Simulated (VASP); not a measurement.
## LaCr2Si2C: structure and properties in VASP

Aim: relax LaCr2Si2C, then compute properties on the relaxed cell. The steps: magnetic order: ferromagnetic, magnetic order: antiferromagnetic within the cell, magnetic order: antiferromagnetic, q = (0, 0, 1/2), magnetic order: antiferromagnetic, q = (1/2, 1/2, 1/2), magnetic order: antiferromagnetic, q = (1/2, 1/2, 0), the orders side by side, relaxing cell and atoms (rev-vdW-DF2 + U), second relaxation, density, ELF and potential (rev-vdW-DF2 + U), band structure (rev-vdW-DF2 + U), density of states (rev-vdW-DF2 + U), volume scan with rev-vdW-DF2 + U and fit for rev-vdW-DF2 + U. The start is a computed cell from the Materials Project.

Method: rev-vdW-DF2, DFT+U (Cr d 4 eV), spin-polarised from a ferromagnetic start; plane waves and PAW (La, Cr_pv, Si, C), in the first sound run; inputs show where later runs differ, in VASP 6.6.1.

Most raw output is cut from this account.

## Step 1: Set-up

It takes space group P4/mmm (No. 123, tetragonal). Conventional cell: a = 4.021 Å, b = 4.021 Å, c = 5.559 Å, α = 90.00°, β = 90.00°, γ = 90.00°. Nearest to La lie 2 C at 2.78 Å and 8 Si at 3.11 Å. Nearest to Cr lie 2 C at 2.01 Å and 4 Si at 2.53 Å. Si has 2 Si at 2.50 to 3.06 Å and 4 Cr at 2.53 Å and 4 La at 3.11 Å nearest. C has 4 Cr at 2.01 Å and 2 La at 2.78 Å nearest. Farther neighbours are not listed.

Structure file:

```xyz
6
Lattice="4.0207 0.0000 0.0000 0.0000 4.0207 0.0000 0.0000 0.0000 5.5590" Properties=species:S:1:pos:R:3 pbc="T T T"
La    0.0000    0.0000    0.0000
Cr    0.0000    2.0104    2.7795
Cr    2.0104    0.0000    2.7795
Si    2.0104    2.0104    4.3099
Si    2.0104    2.0104    1.2491
C     0.0000    0.0000    2.7795
```

## Step 2: Magnetic order: ferromagnetic

The properties of a magnet depend on its order, so a few collinear patterns are compared first on the cell as listed, beginning with all moments parallel. rev-vdW-DF2 revises the exchange of vdW-DF2 for solids. LUSE_VDW switches on a nonlocal correlation term for dispersion. A Hubbard U penalises fractional filling of the localised shell, which semilocal functionals favour.

The input, INCAR:

```
SYSTEM = LaCr2Si2C
PREC = Accurate
ENCUT = 520
EDIFF = 1E-06
NELM = 150
ISMEAR = 0
SIGMA = 0.05
LREAL = .FALSE.
ALGO = Normal
GGA = MK
AGGAC = 0
LUSE_VDW = .TRUE.
PARAM1 = 0.1234
PARAM2 = 0.711357
ZAB_VDW = -1.8867
LASPH = .TRUE.
NBANDS = 36
ISPIN = 2
MAGMOM = 0 3 3 0 0 0
LDAU = .TRUE.
LDAUTYPE = 2
LDAUL = -1 2 -1 -1
LDAUU = 0 4 0 0
LDAUJ = 0 0 0 0
LDAUPRINT = 1
LMAXMIX = 6
AMIX = 0.2
BMIX = 1E-04
AMIX_MAG = 0.8
BMIX_MAG = 1E-04
LORBIT = 11
LWAVE = .FALSE.
LCHARG = .FALSE.
KPAR = 8
ISIF = 2
```

The input, POSCAR:

```
LaCr2Si2C
1.0
    4.0207253300      0.0000000000      0.0000000000
    0.0000000000      4.0207253300      0.0000000000
    0.0000000000      0.0000000000      5.5590229800
La Cr Si C
1 2 2 1
Direct
    0.0000000000      0.0000000000      0.0000000000
    0.0000000000      0.5000000000      0.5000000000
    0.5000000000      0.0000000000      0.5000000000
    0.5000000000      0.5000000000      0.7753029900
    0.5000000000      0.5000000000      0.2246970100
    0.0000000000      0.0000000000      0.5000000000
```

The input, KPOINTS:

```
Automatic mesh
0
Gamma
6 6 4
0 0 0
```

Potentials, in the order of the species: La, Cr_pv, Si and C (PBE family, release 64).

Run with:

```console
$ mpirun -np 8 vasp_std
```

Wall time 3.5 min (8 MPI ranks of AMD EPYC 7R43, shared host); peak memory 4.4 GiB.

The k-mesh is coarse for a metal. A U on the itinerant d states of such a compound is hard to justify; it moves the bands at the Fermi level and favours large moments. The PAW data sets were made with PBE, which is usual practice but a small mismatch for other functionals. At this level the cell is under a pressure of 6.5 GPa, so at these settings it is away from equilibrium.

This step gave:

```
SCF cycles                                        : 21
electrons                                         : 47
bands                                             : 36
irreducible k-points                              : 30
symmetry operations                               : 16
free energy (TOTEN)                               : -28.93 eV
energy at zero smearing                           : -28.93 eV
Fermi energy                                      : 9.886 eV
pressure                                          : 6.471 GPa
moment of the cell, from the last line of the log : 4.518 μB
metallic                                          : yes
```

Spin moment in the PAW sphere by atom:

```tsv
atom	spin moment in the PAW sphere (μB)
La1	-0.01
Cr2	2.59
Cr3	2.59
Si4	-0.14
Si5	-0.14
C6	-0.31
```

Force by atom:

```tsv
atom	x (eV/Å)	y (eV/Å)	z (eV/Å)	size
La1	0.000	0.000	0.000	0.000
Cr2	0.000	0.000	0.000	0.000
Cr3	0.000	0.000	0.000	0.000
Si4	0.000	0.000	0.799	0.799
Si5	0.000	0.000	-0.799	0.799
C6	0.000	0.000	0.000	0.000
```

The run ends ferromagnetic with a largest moment of 2.59 μB, and the mesh shows no gap.

## Step 3: Magnetic order: antiferromagnetic within the cell

This step: rev-vdW-DF2, DFT+U (Cr d 4 eV), spin-polarised from an antiferromagnetic start; plane waves and PAW (La, Cr_pv, Si, C) (VASP 6.6.1).

Next, a pattern with opposite moments.

INCAR, as its differences from that of step 2:

```diff
@@ -16,5 +16,5 @@
 LASPH = .TRUE.
-NBANDS = 36
+NBANDS = 32
 ISPIN = 2
-MAGMOM = 0 3 3 0 0 0
+MAGMOM = 0 3 -3 0 0 0
 LDAU = .TRUE.
```

POSCAR is that of step 2.

KPOINTS is that of step 2.

Run with:

```console
$ mpirun -np 8 vasp_std
```

Elapsed: 3.1 min, on 8 MPI ranks; peak memory 4.4 GiB.

At this level the cell is under a pressure of 8.4 GPa, so at these settings it is away from equilibrium.

Numbers from this step:

| Property | Result |
| --- | --- |
| SCF cycles | 22 |
| bands | 32 |
| free energy (TOTEN) | -28.66 eV |
| energy at zero smearing | -28.66 eV |
| Fermi energy | 9.649 eV |
| pressure | 8.441 GPa |

Spin moment in the PAW sphere by atom:

```tsv
atom	spin moment in the PAW sphere (μB)
La1	0.00
Cr2	2.77
Cr3	-2.77
Si4	0.00
Si5	0.00
C6	0.00
```

Force by atom:

```tsv
atom	x (eV/Å)	y (eV/Å)	z (eV/Å)	size
La1	0.000	0.000	0.000	0.000
Cr2	0.000	0.000	0.000	0.000
Cr3	0.000	0.000	0.000	0.000
Si4	0.000	0.000	0.618	0.618
Si5	0.000	0.000	-0.618	0.618
C6	0.000	0.000	0.000	0.000
```

The energy lies +45.2 meV an atom from the first pattern. The run ends antiferromagnetic with a largest moment of 2.77 μB, and the mesh shows no gap.

## Step 4: Magnetic order: antiferromagnetic, q = (0, 0, 1/2)

System of this step: LaCr2Si2C. It takes space group P4/mmm (No. 123, tetragonal). Conventional cell: a = 4.021 Å, b = 4.021 Å, c = 5.559 Å, α = 90.00°, β = 90.00°, γ = 90.00°. La has 2 C at 2.78 Å and 8 Si at 3.11 Å nearest. Nearest to Cr lie 2 C at 2.01 Å and 4 Si at 2.53 Å. Nearest to Si lie 2 Si at 2.50 to 3.06 Å and 4 Cr at 2.53 Å and 4 La at 3.11 Å. Nearest to C lie 4 Cr at 2.01 Å and 2 La at 2.78 Å. Farther neighbours are not listed.

Next, a pattern with opposite moments, which needs a doubled cell; q is given in the reciprocal vectors of the primitive cell.

INCAR, as its differences from that of step 3:

```diff
@@ -16,5 +16,5 @@
 LASPH = .TRUE.
-NBANDS = 32
+NBANDS = 65
 ISPIN = 2
-MAGMOM = 0 3 -3 0 0 0
+MAGMOM = 0 0 3 -3 3 -3 0 0 0 0 0 0
 LDAU = .TRUE.
```

The input, POSCAR:

```
LaCr2Si2C
1.0
    4.0207253300      0.0000000000      0.0000000000
    0.0000000000      4.0207253300      0.0000000000
    0.0000000000      0.0000000000     11.1180459600
La Cr Si C
2 4 4 2
Direct
    0.0000000000      0.0000000000      0.0000000000
    0.0000000000      0.0000000000      0.5000000000
    0.0000000000      0.5000000000      0.2500000000
    0.0000000000      0.5000000000      0.7500000000
    0.5000000000      0.0000000000      0.2500000000
    0.5000000000      0.0000000000      0.7500000000
    0.5000000000      0.5000000000      0.3876514950
    0.5000000000      0.5000000000      0.8876514950
    0.5000000000      0.5000000000      0.1123485050
    0.5000000000      0.5000000000      0.6123485050
    0.0000000000      0.0000000000      0.2500000000
    0.0000000000      0.0000000000      0.7500000000
```

The input, KPOINTS:

```
Automatic mesh
0
Gamma
6 6 2
0 0 0
```

Run with:

```console
$ mpirun -np 8 vasp_std
```

Wall time 7.2 min (8 MPI ranks); peak memory 7.5 GiB; 57 min of CPU time.

At this level the cell is under a pressure of 5.3 GPa, so at these settings it is away from equilibrium.

This step gave:

```yaml
scf_cycles: 21
electrons: 94
bands: 65
irreducible_k_points: 20
free_energy_toten: -57.6953 eV
energy_at_zero_smearing: -57.6905 eV
fermi_energy: 9.927 eV
pressure: 5.320 GPa
```

Spin moment in the PAW sphere by atom:

```tsv
atom	spin moment in the PAW sphere (μB)
La1	0.00
La2	0.00
Cr3	2.41
Cr4	-2.41
Cr5	2.41
Cr6	-2.41
Si7	-0.12
Si8	0.12
Si9	-0.12
Si10	0.12
C11	-0.29
C12	0.29
```

Force by atom:

```tsv
atom	x (eV/Å)	y (eV/Å)	z (eV/Å)	size
La1	0.000	0.000	0.000	0.000
La2	0.000	0.000	0.000	0.000
Cr3	0.000	0.000	0.000	0.000
Cr4	0.000	0.000	0.000	0.000
Cr5	0.000	0.000	0.000	0.000
Cr6	0.000	0.000	0.000	0.000
Si7	0.000	0.000	0.331	0.331
Si8	0.000	0.000	0.331	0.331
Si9	0.000	0.000	-0.331	0.331
Si10	0.000	0.000	-0.331	0.331
C11	0.000	0.000	0.000	0.000
C12	0.000	0.000	0.000	0.000
```

The energy lies +13.8 meV an atom from the first pattern. The run ends antiferromagnetic with a largest moment of 2.41 μB, and the mesh shows no gap.

## Step 5: Magnetic order: antiferromagnetic, q = (1/2, 1/2, 1/2)

INCAR is that of step 4.

The input, POSCAR:

```
LaCr2Si2C
1.0
    8.0414506600      0.0000000000      0.0000000000
    4.0207253300      4.0207253300      0.0000000000
    4.0207253300      0.0000000000      5.5590229800
La Cr Si C
2 4 4 2
Direct
    0.0000000000      0.0000000000      0.0000000000
    0.5000000000      0.0000000000      0.0000000000
    0.5000000000      0.5000000000      0.5000000000
    0.0000000000      0.5000000000      0.5000000000
    0.0000000000      0.0000000000      0.5000000000
    0.5000000000      0.0000000000      0.5000000000
    0.6123485050      0.5000000000      0.7753029900
    0.1123485050      0.5000000000      0.7753029900
    0.8876514950      0.5000000000      0.2246970100
    0.3876514950      0.5000000000      0.2246970100
    0.7500000000      0.0000000000      0.5000000000
    0.2500000000      0.0000000000      0.5000000000
```

The input, KPOINTS:

```
Automatic mesh
0
Gamma
6 6 6
0 0 0
```

Run with:

```console
$ mpirun -np 8 vasp_std
```

Run time: 18 min. Hardware: 8 MPI ranks; peak memory 13 GiB; 2.4 h of CPU time.

At this level the cell is under a pressure of 7.5 GPa, so at these settings it is away from equilibrium.

This step gave:

```
SCF cycles              : 23
irreducible k-points    : 46
symmetry operations     : 8
free energy (TOTEN)     : -57.1944 eV
energy at zero smearing : -57.1900 eV
Fermi energy            : 9.632 eV
pressure                : 7.544 GPa
```

Spin moment in the PAW sphere by atom:

```tsv
atom	spin moment in the PAW sphere (μB)
La1	0.00
La2	0.00
Cr3	2.68
Cr4	-2.68
Cr5	2.68
Cr6	-2.68
Si7	0.00
Si8	0.00
Si9	0.00
Si10	0.00
C11	0.00
C12	0.00
```

Force by atom:

```tsv
atom	x (eV/Å)	y (eV/Å)	z (eV/Å)	size
La1	0.000	0.000	0.000	0.000
La2	0.000	0.000	0.000	0.000
Cr3	0.000	0.000	0.000	0.000
Cr4	0.000	0.000	0.000	0.000
Cr5	0.000	0.000	0.000	0.000
Cr6	0.000	0.000	0.000	0.000
Si7	0.000	0.000	0.918	0.918
Si8	0.000	0.000	0.918	0.918
Si9	0.000	0.000	-0.918	0.918
Si10	0.000	0.000	-0.918	0.918
C11	0.000	0.000	0.000	0.000
C12	0.000	0.000	0.000	0.000
```

The energy lies +55.6 meV an atom from the first pattern. The run ends antiferromagnetic with a largest moment of 2.68 μB, and the mesh shows no gap.

## Step 6: Magnetic order: antiferromagnetic, q = (1/2, 1/2, 0)

INCAR is that of step 5.

The input, POSCAR:

```
LaCr2Si2C
1.0
    8.0414506600      0.0000000000      0.0000000000
    4.0207253300      4.0207253300      0.0000000000
    0.0000000000      0.0000000000      5.5590229800
La Cr Si C
2 4 4 2
Direct
    0.0000000000      0.0000000000      0.0000000000
    0.5000000000      0.0000000000      0.0000000000
    0.7500000000      0.5000000000      0.5000000000
    0.2500000000      0.5000000000      0.5000000000
    0.2500000000      0.0000000000      0.5000000000
    0.7500000000      0.0000000000      0.5000000000
    0.0000000000      0.5000000000      0.7753029900
    0.5000000000      0.5000000000      0.7753029900
    0.0000000000      0.5000000000      0.2246970100
    0.5000000000      0.5000000000      0.2246970100
    0.0000000000      0.0000000000      0.5000000000
    0.5000000000      0.0000000000      0.5000000000
```

The input, KPOINTS:

```
Automatic mesh
0
Gamma
6 6 4
0 0 0
```

Run with:

```console
$ mpirun -np 8 vasp_std
```

The job ended after 16 min (8 MPI ranks; peak memory 12 GiB; 2.1 h of CPU time).

Numbers from this step:

```yaml
scf_cycles: 25
irreducible_k_points: 48
free_energy_toten: -57.2082 eV
energy_at_zero_smearing: -57.2029 eV
fermi_energy: 9.671 eV
pressure: 7.525 GPa
```

Force by atom:

```tsv
atom	x (eV/Å)	y (eV/Å)	z (eV/Å)	size
La1	0.000	0.000	0.000	0.000
La2	0.000	0.000	0.000	0.000
Cr3	0.000	0.000	0.000	0.000
Cr4	0.000	0.000	0.000	0.000
Cr5	0.000	0.000	0.000	0.000
Cr6	0.000	0.000	0.000	0.000
Si7	0.000	0.000	0.754	0.754
Si8	0.000	0.000	0.754	0.754
Si9	0.000	0.000	-0.754	0.754
Si10	0.000	0.000	-0.754	0.754
C11	0.000	0.000	0.000	0.000
C12	0.000	0.000	0.000	0.000
```

The energy lies +54.5 meV an atom from the first pattern. The run ends antiferromagnetic with a largest moment of 2.66 μB, and the mesh shows no gap.

## Step 7: The orders side by side

This step: collinear orders at rev-vdW-DF2, DFT+U (Cr d 4 eV); plane waves and PAW (VASP 6.6.1).

No new run; the numbers come from the runs before.

Patterns, by row:

```tsv
start	atoms	energy less that of the first (meV/atom)	largest site moment (μB)	end state
ferromagnetic	6	0	2.59	ferromagnetic
antiferromagnetic within the cell	6	45.2	2.77	antiferromagnetic
antiferromagnetic, q = (0, 0, 1/2)	12	13.8	2.41	antiferromagnetic
antiferromagnetic, q = (1/2, 1/2, 1/2)	12	55.6	2.68	antiferromagnetic
antiferromagnetic, q = (1/2, 1/2, 0)	12	54.5	2.66	antiferromagnetic
```

The session goes on in the lowest magnetic state found: ferromagnetic. The next one lies 13.8 meV an atom higher.

## Step 8: Relaxing cell and atoms (rev-vdW-DF2 + U)

This step: rev-vdW-DF2, DFT+U (Cr d 4 eV), spin-polarised from a ferromagnetic start; plane waves and PAW (La, Cr_pv, Si, C) (VASP 6.6.1).

System of this step: LaCr2Si2C. It takes space group P4/mmm (No. 123, tetragonal). Conventional cell: a = 4.021 Å, b = 4.021 Å, c = 5.559 Å, α = 90.00°, β = 90.00°, γ = 90.00°. Nearest to La lie 2 C at 2.78 Å and 8 Si at 3.11 Å. Nearest to Cr lie 2 C at 2.01 Å and 4 Si at 2.53 Å. Si has 2 Si at 2.50 to 3.06 Å and 4 Cr at 2.53 Å and 4 La at 3.11 Å nearest. Nearest to C lie 4 Cr at 2.01 Å and 2 La at 2.78 Å. Farther neighbours are not listed.

Properties are meant for the cell that this level of theory prefers, so cell and atoms are relaxed first (ISIF = 3) until forces and stress are small; EDIFFG sets the threshold.

INCAR, as its differences from that of step 6:

```diff
@@ -16,5 +16,5 @@
 LASPH = .TRUE.
-NBANDS = 65
+NBANDS = 35
 ISPIN = 2
-MAGMOM = 0 0 3 -3 3 -3 0 0 0 0 0 0
+MAGMOM = -0.01 2.59 2.59 -0.14 -0.14 -0.31
 LDAU = .TRUE.
@@ -34,2 +34,5 @@
 KPAR = 8
-ISIF = 2
+IBRION = 2
+NSW = 60
+ISIF = 3
+EDIFFG = -0.01
```

The input, POSCAR:

```
LaCr2Si2C
1.0
    4.0207253300      0.0000000000      0.0000000000
    0.0000000000      4.0207253300      0.0000000000
    0.0000000000      0.0000000000      5.5590229800
La Cr Si C
1 2 2 1
Direct
    0.0000000000      0.0000000000      0.0000000000
    0.0000000000      0.5000000000      0.5000000000
    0.5000000000      0.0000000000      0.5000000000
    0.5000000000      0.5000000000      0.7753029900
    0.5000000000      0.5000000000      0.2246970100
    0.0000000000      0.0000000000      0.5000000000
```

KPOINTS is that of step 6.

Run with:

```console
$ mpirun -np 8 vasp_std
```

Run time: 19 min. Hardware: 8 MPI ranks; peak memory 4.5 GiB.

The magnetic order is the lowest of the few collinear ones that converged above; longer or canted patterns were not tried. The run keeps the 16 symmetry operations of its start, so it cannot find a distortion of lower symmetry.

Step by step:

```tsv
step	energy less that of the first step (eV)	largest force (eV/Å)	pressure (GPa)	volume (Å³)
1	0.0000	0.7987	6.48	89.87
2	-0.0889	0.4109	-3.87	97.97
3	-0.1257	0.4990	-0.92	94.96
4	-0.1257	0.5050	-0.76	94.86
5	-0.1456	0.2407	-0.12	94.42
6	-0.1486	0.0567	0.38	94.08
7	-0.1492	0.0376	0.20	94.18
8	-0.1492	0.0249	0.25	94.17
9	-0.1500	0.0109	-0.09	94.47
10	-0.1500	0.0110	-0.06	94.47
11	-0.1501	0.0014	0.07	94.38
```

```tsv
conventional cell, symmetrised	before	after	change
a (Å)	4.021	4.102	+2.0 %
b (Å)	4.021	4.102	+2.0 %
c (Å)	5.559	5.608	+0.9 %
volume (Å³/atom)	14.98	15.73	+5.0 %
```

The atoms that moved most (Å, as changes of fractional coordinates times the final cell):

```tsv
atom	dx	dy	dz	length
Si4	0.000	0.000	0.067	0.067
Si5	0.000	0.000	-0.067	0.067
```

Final coordinates:

```
La Cr Si C
1.0
     4.10243    0.00000    0.00000
     0.00000    4.10243    0.00000
     0.00000    0.00000    5.60782
La Cr Si C
1 2 2 1
Direct
  0.00000 0.00000 0.00000
  0.00000 0.50000 0.50000
  0.50000 0.00000 0.50000
  0.50000 0.50000 0.78723
  0.50000 0.50000 0.21277
  0.00000 0.00000 0.50000
```

This step gave:

| Property | Result |
| --- | --- |
| electrons | 47 |
| bands | 35 |
| irreducible k-points | 30 |
| symmetry operations | 16 |
| free energy (TOTEN) | -29.08 eV |
| energy at zero smearing | -29.08 eV |
| Fermi energy | 9.177 eV |
| pressure | 0.06613 GPa |
| moment of the cell, from the last line of the log | 4.660 μB |
| SCF cycles over all ionic steps | 111 |

Spin moment in the PAW sphere by atom:

```tsv
atom	spin moment in the PAW sphere (μB)
La1	-0.04
Cr2	2.75
Cr3	2.75
Si4	-0.15
Si5	-0.15
C6	-0.35
```

It ends with a largest force of 0.001 eV/Å and a pressure of 0.07 GPa.

## Step 9: Second relaxation

The basis stayed that of the start cell while the cell moved. A rerun from the cell reached resets it; the error of the finite cutoff stays.

INCAR is that of step 8.

The input, POSCAR:

```
LaCr2Si2C
1.0
    4.1024277678      0.0000000000      0.0000000000
    0.0000000000      4.1024277678      0.0000000000
    0.0000000000      0.0000000000      5.6078224181
La Cr Si C
1 2 2 1
Direct
    0.0000000000      0.0000000000      0.0000000000
    0.0000000000      0.5000000000      0.5000000000
    0.5000000000      0.0000000000      0.5000000000
    0.5000000000      0.5000000000      0.7872337232
    0.5000000000      0.5000000000      0.2127662768
    0.0000000000      0.0000000000      0.5000000000
```

KPOINTS is that of step 8.

Run with:

```console
$ mpirun -np 8 vasp_std
```

It took 5.6 min on 8 MPI ranks; peak memory 4.9 GiB; 45 min of CPU time.

Little changed from the start: no atom moved by 0.005 Å and no cell edge by 0.1 %.

This step gave:

| Quantity | Value |
| --- | --- |
| Fermi energy | 9.171 eV |
| pressure | 0.01825 GPa |
| SCF cycles over all ionic steps | 36 |

It ends with a largest force of 0.002 eV/Å and a pressure of 0.02 GPa. The volume moved by only 0.05 %, so the volume is settled.

(Continued in part 2 of 3.)

[Lines on the potential files, build, host, timing and source positions are cut from VASP's logs without a mark.]

[Logs are printed without paths, hosts, clocks, repeated set-up lines and the standing remarks that a program may print on its own settings, such as how far it seeks lower states.]

[Hosts, paths, dates, database ids (printed as entryN), source tags and the programs' standing remarks are cut or masked in the printed files.]

[A measured line is paired with the nearest computed mode of its activity, which favours agreement.]

[In band tables of VASP the shares of atoms and orbitals are scaled to a sum of 1 inside the atoms' spheres.]
